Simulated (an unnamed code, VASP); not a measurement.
**Cross-check of SnS2 between VASP and the unnamed code**

Aim: how closely do two programs agree when they are given the same cell, functional and k mesh? The cell is taken from a series of runs on this material, whose earlier steps may have relaxed, scaled, displaced or heated it; both programs get it as it stands.

Program: the unnamed code. Level of theory: plane waves, with VASP 6.6.1 beside it; PBE with D3(BJ). Results are calculated unless marked as measured.

**1. Set-up**

The cell holds 9 atoms: 3 Sn and 6 S. Cell: a = 3.668 Å, b = 3.668 Å, c = 53.280 Å, α = 90.0°, β = 90.0°, γ = 120.0°. Vacuum lies along c.

As a file:

```
Sn S
1.0
     3.66786    0.00000    0.00000
    -1.83393    3.17646    0.00000
     0.00000    0.00000   53.28003
Sn S
3 6
Cartesian
  0.0000 0.0000 9.5556
  0.0000 0.0000 15.3700
  0.0000 0.0000 21.1844
  0.0000 2.1176 11.0356
  1.8339 1.0588 8.0732
  0.0000 2.1176 16.8491
  1.8339 1.0588 13.8909
  0.0000 2.1176 22.6668
  1.8339 1.0588 19.7044
```

**2. VASP: zone-centre phonons, PBE with D3(BJ)**

Second derivatives magnify differences that forces hide, and they need a tight electronic threshold.

Lines of VASP's logs that name or quote its potential files are left out.

File INCAR:

```
SYSTEM = SnS2
PREC = Accurate
ENCUT = 500
EDIFF = 1E-08
NELM = 120
ISMEAR = 0
SIGMA = 0.01
LREAL = .FALSE.
ALGO = Normal
GGA = PE
IVDW = 12
NBANDS = 48
LORBIT = 11
LWAVE = .FALSE.
LCHARG = .FALSE.
ISIF = 2
IBRION = 6
NFREE = 2
POTIM = 0.015
NSW = 1
LASPH = .TRUE.
GGA_COMPAT = .FALSE.
EFERMI = MIDGAP
NELMDL = -8
KPAR = 2
```

File POSCAR:

```
SnS2
1.0
    3.6678558420      0.0000000000      0.0000000000
   -1.8339279210      3.1764563366      0.0000000000
    0.0000000000      0.0000000000     53.2800288800
Sn S
3 6
Direct
    0.0000000000      0.0000000000      0.1793469439
    0.0000000000      0.0000000000      0.2884758196
    0.0000000000      0.0000000000      0.3976046953
    0.3333333333      0.6666666667      0.2071237686
    0.6666666667      0.3333333333      0.1515244452
    0.3333333333      0.6666666667      0.3162362935
    0.6666666667      0.3333333333      0.2607153457
    0.3333333333      0.6666666667      0.4254271940
    0.6666666667      0.3333333333      0.3698278706
```

File KPOINTS:

```
Automatic mesh
0
Gamma
9 9 1
0 0 0
```

PAW data sets: Sn_d and S (PBE family, release 64).

On the command line:

```console
> mpirun -np 2 vasp_std
```

Numbers of over 12 decimals in the logs are rounded to 6 here.

The program printed:

```text
[banner, memory and clock lines left out]
running    2 mpi-ranks, on    1 nodes
 distrk:  each k-point on    1 cores,    2 groups
 distr:  one band on    1 cores,    1 groups

 POSCAR found type information on POSCAR SnS
 POSCAR found :  2 types and       9 ions
 LDA part: xc-table for (Slater+PW92), standard interpolation
|                                                                             |
|           W    W    AA    RRRRR   N    N  II  N    N   GGGG   !!!           |
|           W    W   A  A   R    R  NN   N  II  NN   N  G    G  !!!           |
|           W    W  A    A  R    R  N N  N  II  N N  N  G       !!!           |
|           W WW W  AAAAAA  RRRRR   N  N N  II  N  N N  G  GGG   !            |
|           WW  WW  A    A  R   R   N   NN  II  N   NN  G    G                |
|           W    W  A    A  R    R  N    N  II  N    N   GGGG   !!!           |
|                                                                             |
|     One of the lattice vectors is very long (>50 A), but AMIN is rather     |
|     large. This can spoil convergence since charge sloshing might occur     |
|     along the long lattice vector. If problems with convergence are         |
|     observed, try to decrease AMIN to a smaller value (e.g. 0.01).          |
|     Note: This warning only applies if the self-consistency cycle is        |
|     used.                                                                   |
|                                                                             |

 POSCAR, INCAR and KPOINTS ok, starting setup
 FFT: planning ... GRIDC
 FFT: planning ... GRID_SOFT
 FFT: planning ... GRID
 WAVECAR not read
 entering main loop
       N       E                     dE             d eps       ncg     rms          rms(c)
DAV:   1     0.699725365711E+03    0.69973E+03   -0.32870E+04  1352   0.137E+03
DAV:   2     0.561913960580E+02   -0.64353E+03   -0.62796E+03  1464   0.316E+02
DAV:   3    -0.364798909720E+02   -0.92671E+02   -0.91926E+02  1408   0.145E+02
DAV:   4    -0.408701433254E+02   -0.43903E+01   -0.43658E+01  1488   0.358E+01
DAV:   5    -0.410280631626E+02   -0.15792E+00   -0.15782E+00  1752   0.610E+00
DAV:   6    -0.410317825462E+02   -0.37194E-02   -0.37189E-02  1688   0.831E-01
DAV:   7    -0.410318903329E+02   -0.10779E-03   -0.10778E-03  1776   0.137E-01
DAV:   8    -0.410318923080E+02   -0.19751E-05   -0.19747E-05  1712   0.196E-02    0.148E+01
DAV:   9    -0.395773875369E+02    0.14545E+01   -0.30124E+00  1600   0.132E+01    0.106E+01
DAV:  10    -0.395704723479E+02    0.69152E-02   -0.16376E+00  1512   0.572E+00    0.162E+00
DAV:  11    -0.395093111390E+02    0.61161E-01   -0.30803E-01  1552   0.378E+00    0.137E+00
DAV:  12    -0.395117417996E+02   -0.24307E-02   -0.22139E-02  1416   0.617E-01    0.354E-01
DAV:  13    -0.395116242871E+02    0.11751E-03   -0.27907E-03  1632   0.416E-01    0.283E-01
DAV:  14    -0.395118332522E+02   -0.20897E-03   -0.67895E-04  1368   0.117E-01    0.777E-02
[...]
DAV:  27    -0.395119982805E+02   -0.15312E-05   -0.67255E-09   968   0.228E-04    0.111E-04
DAV:  28    -0.395119987695E+02   -0.48897E-06    0.18553E-10   936   0.143E-04    0.152E-04
DAV:  29    -0.395119990801E+02   -0.31055E-06    0.80767E-10   912   0.147E-04    0.871E-05
DAV:  30    -0.395119991663E+02   -0.86262E-07    0.26936E-09   896   0.994E-05    0.939E-05
DAV:  31    -0.395119992030E+02   -0.36687E-07    0.32867E-09   856   0.649E-05    0.223E-05
DAV:  32    -0.395119992620E+02   -0.58986E-07    0.31678E-09   880   0.552E-05    0.406E-05
DAV:  33    -0.395119993002E+02   -0.38168E-07    0.32981E-09   880   0.481E-05    0.124E-05
DAV:  34    -0.395119993112E+02   -0.11005E-07    0.34556E-09   864   0.354E-05    0.190E-05
[...]
DAV:   7    -0.395120627502E+02   -0.45048E-06   -0.20694E-05  1336   0.164E-02    0.145E-02
DAV:   8    -0.395120642654E+02   -0.15151E-05   -0.38939E-06  1544   0.598E-03    0.549E-03
DAV:   9    -0.395120654256E+02   -0.11603E-05   -0.27124E-07  1320   0.214E-03    0.293E-03
DAV:  10    -0.395120673625E+02   -0.19369E-05   -0.52991E-08  1192   0.119E-03    0.185E-03
DAV:  11    -0.395120683139E+02   -0.95136E-06   -0.86305E-08  1168   0.112E-03    0.751E-04
DAV:  12    -0.395120690556E+02   -0.74168E-06   -0.24210E-08  1176   0.584E-04    0.945E-04
DAV:  13    -0.395120693996E+02   -0.34404E-06    0.14583E-09   864   0.220E-04    0.657E-04
DAV:  14    -0.395120707721E+02   -0.13725E-05   -0.13027E-08   952   0.392E-04    0.394E-04
DAV:  15    -0.395120710258E+02   -0.25370E-06    0.14317E-09   888   0.210E-04    0.360E-04
DAV:  16    -0.395120711565E+02   -0.13063E-06    0.25962E-09   824   0.133E-04    0.213E-04
DAV:  17    -0.395120713872E+02   -0.23072E-06    0.22151E-09   856   0.147E-04    0.648E-05
DAV:  18    -0.395120716953E+02   -0.30809E-06    0.16029E-09   864   0.131E-04    0.987E-05
DAV:  19    -0.395120718670E+02   -0.17175E-06    0.24588E-09   856   0.105E-04    0.636E-05
DAV:  20    -0.395120719511E+02   -0.84096E-07    0.24766E-09   840   0.849E-05    0.286E-05
DAV:  21    -0.395120719559E+02   -0.48185E-08    0.32909E-09   864   0.600E-05
  17 F= -.42158574E+02 E0= -.42158574E+02  d E =0.000000E+00
[...]
18 F= -.42159361E+02 E0= -.42159361E+02  d E =0.000000E+00
[...]
19 F= -.42159361E+02 E0= -.42159361E+02  d E =0.000000E+00
[...]
20 F= -.42158546E+02 E0= -.42158546E+02  d E =0.000000E+00
 Finite differences progress:
  Degree of freedom:  10/ 10
  Displacement:        1/  2
  Total:              19/ 20
 bond charge predicted
       N       E                     dE             d eps       ncg     rms          rms(c)
DAV:   1    -0.395078975650E+02    0.26731E-02   -0.95491E-01  1208   0.253E+00    0.690E-01
DAV:   2    -0.395110939454E+02   -0.31964E-02   -0.41012E-02  1376   0.760E-01    0.138E-01
DAV:   3    -0.395111868924E+02   -0.92947E-04   -0.24986E-03  1568   0.221E-01    0.114E-01
DAV:   4    -0.395111336840E+02    0.53208E-04   -0.22107E-04  1360   0.570E-02    0.903E-02
DAV:   5    -0.395111275536E+02    0.61304E-05   -0.36624E-05  1432   0.267E-02    0.479E-02
DAV:   6    -0.395111225361E+02    0.50175E-05   -0.72597E-05  1480   0.418E-02    0.162E-02
DAV:   7    -0.395111242282E+02   -0.16921E-05   -0.18377E-05  1344   0.198E-02    0.114E-02
DAV:   8    -0.395111233865E+02    0.84165E-06   -0.23337E-06  1520   0.915E-03    0.774E-03
DAV:   9    -0.395111239361E+02   -0.54950E-06   -0.24396E-06  1360   0.672E-03    0.388E-03
DAV:  10    -0.395111241953E+02   -0.25921E-06   -0.84086E-07  1320   0.333E-03    0.206E-03
DAV:  11    -0.395111243390E+02   -0.14372E-06   -0.17657E-08  1216   0.730E-04    0.153E-03
DAV:  12    -0.395111247760E+02   -0.43706E-06   -0.20093E-08  1160   0.632E-04    0.406E-04
DAV:  13    -0.395111250080E+02   -0.23200E-06   -0.22800E-09   896   0.373E-04    0.280E-04
DAV:  14    -0.395111251023E+02   -0.94285E-07    0.17503E-09   856   0.204E-04    0.234E-04
DAV:  15    -0.395111252741E+02   -0.17173E-06    0.20303E-09   904   0.172E-04    0.158E-04
DAV:  16    -0.395111255554E+02   -0.28137E-06   -0.73088E-10   912   0.188E-04    0.858E-05
DAV:  17    -0.395111256184E+02   -0.62997E-07    0.25594E-09   880   0.125E-04    0.700E-05
DAV:  18    -0.395111256734E+02   -0.54937E-07    0.29122E-09   864   0.882E-05    0.570E-05
DAV:  19    -0.395111257969E+02   -0.12354E-06    0.19439E-09   880   0.904E-05    0.739E-05
DAV:  20    -0.395111258287E+02   -0.31778E-07    0.31231E-09   872   0.766E-05    0.532E-05
DAV:  21    -0.395111258715E+02   -0.42821E-07    0.27212E-09   856   0.601E-05    0.456E-05
DAV:  22    -0.395111258860E+02   -0.14476E-07    0.32172E-09   872   0.499E-05    0.283E-05
DAV:  23    -0.395111258903E+02   -0.43292E-08    0.33480E-09   808   0.292E-05
  21 F= -.42158777E+02 E0= -.42158777E+02  d E =0.000000E+00
 Finite differences progress:
  Degree of freedom:  10/ 10
  Displacement:        2/  2
  Total:              20/ 20
```

(Part 1 of 3 ends here.)

[Lines on the potential files, build, host, timing and source positions are cut from VASP's logs without a mark.]

[Logs are printed without paths, hosts, clocks, repeated set-up lines and the standing remarks that a program may print on its own settings, such as how far it seeks lower states.]

[Hosts, paths, dates, database ids (printed as entryN), source tags and the programs' standing remarks are cut or masked in the printed files.]

[VASP runs that did not converge can be left out without a line of their own.]
